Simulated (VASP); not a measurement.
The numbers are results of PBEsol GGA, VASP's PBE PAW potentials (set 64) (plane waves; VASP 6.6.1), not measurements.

VASP ran on this input.

File KPOINTS:
```
Automatic mesh
0
Gamma
11 11 6
0 0 0
```

### POSCAR
```
Tl
1
    1.7300000000    -2.9964480000     0.0000000000
    1.7300000000     2.9964480000     0.0000000000
    0.0000000000     0.0000000000     5.5200000000
Tl
2
Direct
  0.3333330000   0.6666670000   0.2500000000
  0.6666670000   0.3333330000   0.7500000000
```

**INCAR**
```
! general
SYSTEM   =  Tl
PREC     =  Accurate
ENCUT    =  400
LREAL    =  .FALSE.   ! projection in real space or not
LASPH    =  .TRUE.   ! aspherical one-centre terms

! electronic loop
EDIFF    =  1E-6
NELM     =  100
ALGO     =  Normal   ! blocked Davidson
LMAXMIX  =  4   ! l cut-off of mixed one-centre charges

! smearing
ISMEAR   =  1
SIGMA    =  0.1

! functional
GGA      =  PS   ! PBEsol

! ions
IBRION   =  2
NSW      =  60
ISIF     =  3   ! ions, shape and volume
EDIFFG   =  -0.01

! output
LWAVE    =  .FALSE.
LCHARG   =  .FALSE.
```

POTCAR, in this order: Tl_d (PBE.64 set). Program: vasp_std.

The run wrote:

File OSZICAR:
```
...
DAV:   3    -0.533023877667E+01   -0.17525E+01   -0.17377E+01  2543   0.294E+01
DAV:   4    -0.534162586639E+01   -0.11387E-01   -0.11372E-01  2477   0.240E+00
DAV:   5    -0.534173726761E+01   -0.11140E-03   -0.11140E-03  2502   0.249E-01    0.303E+00
DAV:   6    -0.527834748744E+01    0.63390E-01   -0.12484E-01  2289   0.301E+00    0.213E+00
DAV:   7    -0.526738623272E+01    0.10961E-01   -0.46384E-02  2254   0.182E+00    0.838E-01
DAV:   8    -0.526653986822E+01    0.84636E-03   -0.26393E-03  2263   0.431E-01    0.480E-02
DAV:   9    -0.526654125825E+01   -0.13900E-05   -0.13671E-05  2667   0.354E-02    0.100E-02
DAV:  10    -0.526654359701E+01   -0.23388E-05   -0.26446E-06  1765   0.160E-02    0.109E-03
DAV:  11    -0.526654367085E+01   -0.73840E-07   -0.29422E-07  1171   0.500E-03
   1 F= -.52665437E+01 E0= -.52660577E+01  d E =-.526654E+01
       N       E                     dE             d eps       ncg     rms          rms(c)
DAV:   1    -0.527168653426E+01   -0.51429E-02   -0.12000E-01  2223   0.294E+00    0.372E-01
DAV:   2    -0.526774024763E+01    0.39463E-02   -0.75925E-03  2291   0.771E-01    0.143E-01
DAV:   3    -0.526696472421E+01    0.77552E-03   -0.18282E-03  2296   0.385E-01    0.934E-02
DAV:   4    -0.526690402676E+01    0.60697E-04   -0.18774E-04  2280   0.117E-01    0.794E-03
DAV:   5    -0.526690268058E+01    0.13462E-05   -0.24494E-05  2337   0.430E-02    0.768E-03
DAV:   6    -0.526690274211E+01   -0.61536E-07   -0.68534E-07  1179   0.701E-03
   2 F= -.52669027E+01 E0= -.52664973E+01  d E =-.359071E-03
       N       E                     dE             d eps       ncg     rms          rms(c)
DAV:   1    -0.527168698527E+01   -0.47843E-02   -0.11495E-01  2217   0.288E+00    0.364E-01
DAV:   2    -0.526791609808E+01    0.37709E-02   -0.72606E-03  2281   0.755E-01    0.140E-01
DAV:   3    -0.526717526653E+01    0.74083E-03   -0.17483E-03  2295   0.377E-01    0.914E-02
DAV:   4    -0.526711745943E+01    0.57807E-04   -0.17974E-04  2271   0.114E-01    0.778E-03
DAV:   5    -0.526711615924E+01    0.13002E-05   -0.23580E-05  2335   0.423E-02    0.754E-03
DAV:   6    -0.526711621816E+01   -0.58913E-07   -0.66310E-07  1147   0.690E-03
   3 F= -.52671162E+01 E0= -.52668146E+01  d E =-.572547E-03
       N       E                     dE             d eps       ncg     rms          rms(c)
DAV:   1    -0.528534982647E+01   -0.18234E-01   -0.46183E-01  2216   0.577E+00    0.727E-01
DAV:   2    -0.527024966559E+01    0.15100E-01   -0.29349E-02  2280   0.152E+00    0.280E-01
DAV:   3    -0.526727868322E+01    0.29710E-02   -0.70089E-03  2292   0.756E-01    0.182E-01
DAV:   4    -0.526703392179E+01    0.24476E-03   -0.73380E-04  2273   0.231E-01    0.154E-02
DAV:   5    -0.526702885388E+01    0.50679E-05   -0.89487E-05  2329   0.823E-02    0.148E-02
DAV:   6    -0.526702897672E+01   -0.12284E-06   -0.23114E-06  1801   0.125E-02
   4 F= -.52670290E+01 E0= -.52669715E+01  d E =-.485306E-03
       N       E                     dE             d eps       ncg     rms          rms(c)
DAV:   1    -0.527620645470E+01   -0.91776E-02   -0.22803E-01  2232   0.408E+00    0.515E-01
DAV:   2    -0.526878136899E+01    0.74251E-02   -0.14146E-02  2263   0.105E+00    0.198E-01
DAV:   3    -0.526730712676E+01    0.14742E-02   -0.34592E-03  2299   0.530E-01    0.131E-01
DAV:   4    -0.526717241264E+01    0.13471E-03   -0.34826E-04  2255   0.160E-01    0.112E-02
DAV:   5    -0.526716999639E+01    0.24163E-05   -0.52126E-05  2353   0.632E-02    0.107E-02
DAV:   6    -0.526716913394E+01    0.86245E-06   -0.19840E-06  1525   0.122E-02
   5 F= -.52671691E+01 E0= -.52669378E+01  d E =-.625463E-03
       N       E                     dE             d eps       ncg     rms          rms(c)
DAV:   1    -0.526974289805E+01   -0.25729E-02   -0.65347E-02  2224   0.217E+00    0.275E-01
DAV:   2    -0.526759752093E+01    0.21454E-02   -0.41274E-03  2263   0.570E-01    0.106E-01
DAV:   3    -0.526717628585E+01    0.42124E-03   -0.99530E-04  2307   0.285E-01    0.693E-02
DAV:   4    -0.526714404586E+01    0.32240E-04   -0.10264E-04  2264   0.866E-02    0.589E-03
DAV:   5    -0.526714330048E+01    0.74539E-06   -0.13648E-05  2337   0.322E-02    0.569E-03
DAV:   6    -0.526714335615E+01   -0.55679E-07   -0.39304E-07  1103   0.534E-03
   6 F= -.52671434E+01 E0= -.52670051E+01  d E =-.599685E-03
       N       E                     dE             d eps       ncg     rms          rms(c)
DAV:   1    -0.526819011596E+01   -0.10468E-02   -0.25631E-02  2224   0.136E+00    0.172E-01
DAV:   2    -0.526735544045E+01    0.83468E-03   -0.16027E-03  2263   0.355E-01    0.664E-02
DAV:   3    -0.526718926064E+01    0.16618E-03   -0.38975E-04  2299   0.178E-01    0.438E-02
DAV:   4    -0.526717252198E+01    0.16739E-04   -0.39638E-05  2263   0.538E-02    0.373E-03
DAV:   5    -0.526717225111E+01    0.27088E-06   -0.56720E-06  2196   0.208E-02
   7 F= -.52671723E+01 E0= -.52669754E+01  d E =-.628580E-03
       N       E                     dE             d eps       ncg     rms          rms(c)
DAV:   1    -0.526990033614E+01   -0.27278E-02   -0.99747E-02  2251   0.247E+00    0.225E-01
DAV:   2    -0.526816905397E+01    0.17313E-02   -0.15195E-03  2216   0.392E-01    0.126E-01
DAV:   3    -0.526740212975E+01    0.76692E-03   -0.13302E-03  2265   0.357E-01    0.364E-02
DAV:   4    -0.526739767763E+01    0.44521E-05   -0.11893E-04  2327   0.887E-02    0.740E-03
DAV:   5    -0.526739694144E+01    0.73619E-06   -0.65105E-06  2298   0.239E-02
   8 F= -.52673969E+01 E0= -.52673576E+01  d E =-.224690E-03
       N       E                     dE             d eps       ncg     rms          rms(c)
DAV:   1    -0.526755000391E+01   -0.15233E-03   -0.52908E-03  2259   0.570E-01    0.509E-02
DAV:   2    -0.526746111817E+01    0.88886E-04   -0.78565E-05  2225   0.897E-02    0.287E-02
DAV:   3    -0.526742129952E+01    0.39819E-04   -0.69278E-05  2273   0.820E-02    0.821E-03
DAV:   4    -0.526742085593E+01    0.44359E-06   -0.62187E-06  2292   0.203E-02
   9 F= -.52674209E+01 E0= -.52674158E+01  d E =-.248605E-03
       N       E                     dE             d eps       ncg     rms          rms(c)
DAV:   1    -0.526795250129E+01   -0.53120E-03   -0.20854E-02  2259   0.113E+00    0.102E-01
DAV:   2    -0.526759562621E+01    0.35688E-03   -0.31390E-04  2227   0.179E-01    0.574E-02
DAV:   3    -0.526743641626E+01    0.15921E-03   -0.27681E-04  2272   0.163E-01    0.165E-02
DAV:   4    -0.526743515956E+01    0.12567E-05   -0.24932E-05  2336   0.406E-02    0.339E-03
DAV:   5    -0.526743503465E+01    0.12492E-06   -0.13000E-06  1317   0.109E-02
  10 F= -.52674350E+01 E0= -.52674955E+01  d E =-.262784E-03
       N       E                     dE             d eps       ncg     rms          rms(c)
DAV:   1    -0.526746959959E+01   -0.34440E-04   -0.13383E-03  2250   0.287E-01    0.262E-02
DAV:   2    -0.526744606355E+01    0.23536E-04   -0.20736E-05  2232   0.458E-02    0.147E-02
DAV:   3    -0.526743570373E+01    0.10360E-04   -0.17979E-05  2272   0.417E-02    0.420E-03
DAV:   4    -0.526743581083E+01   -0.10710E-06   -0.15489E-06  1132   0.103E-02
  11 F= -.52674358E+01 E0= -.52674801E+01  d E =-.263560E-03
       N       E                     dE             d eps       ncg     rms          rms(c)
DAV:   1    -0.526846376710E+01   -0.10281E-02   -0.19793E-02  2211   0.126E+00    0.177E-01
DAV:   2    -0.526760805227E+01    0.85571E-03   -0.18356E-03  2232   0.369E-01    0.596E-02
DAV:   3    -0.526748381419E+01    0.12424E-03   -0.39071E-04  2250   0.176E-01    0.440E-02
DAV:   4    -0.526747451271E+01    0.93015E-05   -0.24092E-05  2239   0.350E-02    0.453E-03
DAV:   5    -0.526747407092E+01    0.44179E-06   -0.56510E-06  2159   0.208E-02
  12 F= -.52674741E+01 E0= -.52674925E+01  d E =-.382601E-04
```

OUTCAR:
```
------------------------ aborting loop because EDIFF is reached ----------------------------------------
  FORCE on cell =-STRESS in cart. coord.  units (eV):
  Direction    XX          YY          ZZ          XY          YZ          ZX
  --------------------------------------------------------------------------------------
  Total        0.0006053      0.0006053      0.0031485      0.0000000      0.0000000      0.0000000
  in kB        0.0170519      0.0170519      0.0887016      0.0000000      0.0000000      0.0000000
  external PRESSURE =       0.0409352 kB  Pullay stress =       0.0000000 kB
  volume of cell :       56.87
      direct lattice vectors                 reciprocal lattice vectors
     1.717977937 -2.975625173 -0.000000000     0.291039826 -0.168031916 -0.000000000
     1.717977937  2.975625173 -0.000000000     0.291039826  0.168031916 -0.000000000
     0.000000000  0.000000000  5.562318131     0.000000000  0.000000000  0.179781159
 POSITION                                       TOTAL-FORCE (eV/Angst)
 -----------------------------------------------------------------------------------
      1.71798      0.99188      1.39058        -0.000000     -0.000000      0.000000
      1.71798     -0.99188      4.17174         0.000000      0.000000      0.000000
 -----------------------------------------------------------------------------------
    total drift:                               -0.000011      0.000452      0.000010
  FREE ENERGIE OF THE ION-ELECTRON SYSTEM (eV)
  ---------------------------------------------------
  free  energy   TOTEN  =        -5.2674740709 eV

  energy  without entropy=       -5.2675294423  energy(sigma->0) =       -5.26749253

 reached required accuracy - stopping structural energy minimisation
```
(Selected blocks of OUTCAR.)

**CONTCAR**
```
Tl
   1.00000000000000
     1.7179779366511565   -2.9756251733195920   -0.0000000000000000
     1.7179779366511565    2.9756251733195920   -0.0000000000000000
     0.0000000000000001    0.0000000000000000    5.5623181312197492
  Tl
     2
Direct
     0.3333330000000032    0.6666669999999968    0.2500000000000000
     0.6666669999999968    0.3333330000000032    0.7500000000000000
```

### OUTCAR
```
 val. band max:        6.3809190230   @ k =   0.3636  -0.0000   0.0000

 cond. band min:       6.4464463684   @ k =   0.2727   0.1818   0.5000


 Fermi energy:         6.3958660327

 k-point     1 :       0.0000    0.0000    0.0000
  band No.  band energies     occupation
      1      -5.3204      2.00000
      2      -5.0923      2.00000
      3      -5.0606      2.00000
      4      -5.0606      2.00000
      5      -5.0081      2.00000
      6      -5.0081      2.00000
      7      -4.9232      2.00000
      8      -4.9232      2.00000
      9      -4.5956      2.00000
     10      -4.5956      2.00000
     11      -3.6635      2.00000
     12       1.2055      2.00000
     13       3.5075      2.00000
     14      14.6021      0.00000
     15      14.6022      0.00000
     16      16.6631      0.00000
     17      16.6631      0.00000

 k-point     2 :       0.0909   -0.0000    0.0000
  band No.  band energies     occupation
      1      -5.2909      2.00000
      2      -5.1173      2.00000
      3      -5.0286      2.00000
      4      -5.0236      2.00000
      5      -5.0093      2.00000
      6      -4.9735      2.00000
      7      -4.9451      2.00000
      8      -4.9395      2.00000
      9      -4.6314      2.00000
     10      -4.5893      2.00000
     11      -3.5043      2.00000
     12       1.3064      2.00000
     13       3.7144      2.00000
     14      12.8773      0.00000
     15      13.8869      0.00000
     16      15.4045      0.00000
     17      17.0337      0.00000

 k-point     3 :       0.1818   -0.0000    0.0000
  band No.  band energies     occupation
      1      -5.2713      2.00000
      2      -5.1166      2.00000
      3      -5.0373      2.00000
      4      -5.0108      2.00000
      5      -4.9802      2.00000
      6      -4.9377      2.00000
      7      -4.9232      2.00000
      8      -4.8789      2.00000
      9      -4.7147      2.00000
     10      -4.5754      2.00000
     11      -3.0143      2.00000
...
```

Unless said otherwise, spin-orbit coupling is left out, though it shifts the bands of the heavy elements here.

The crystal is elemental Tl in the hcp structure, a metal: the "val. band max" and "cond. band min" in OUTCAR are only the highest filled and lowest empty levels on this k-mesh, not the edges of a gap. This run relaxes it. Symmetry was kept, so distortions that lower it aren't found.
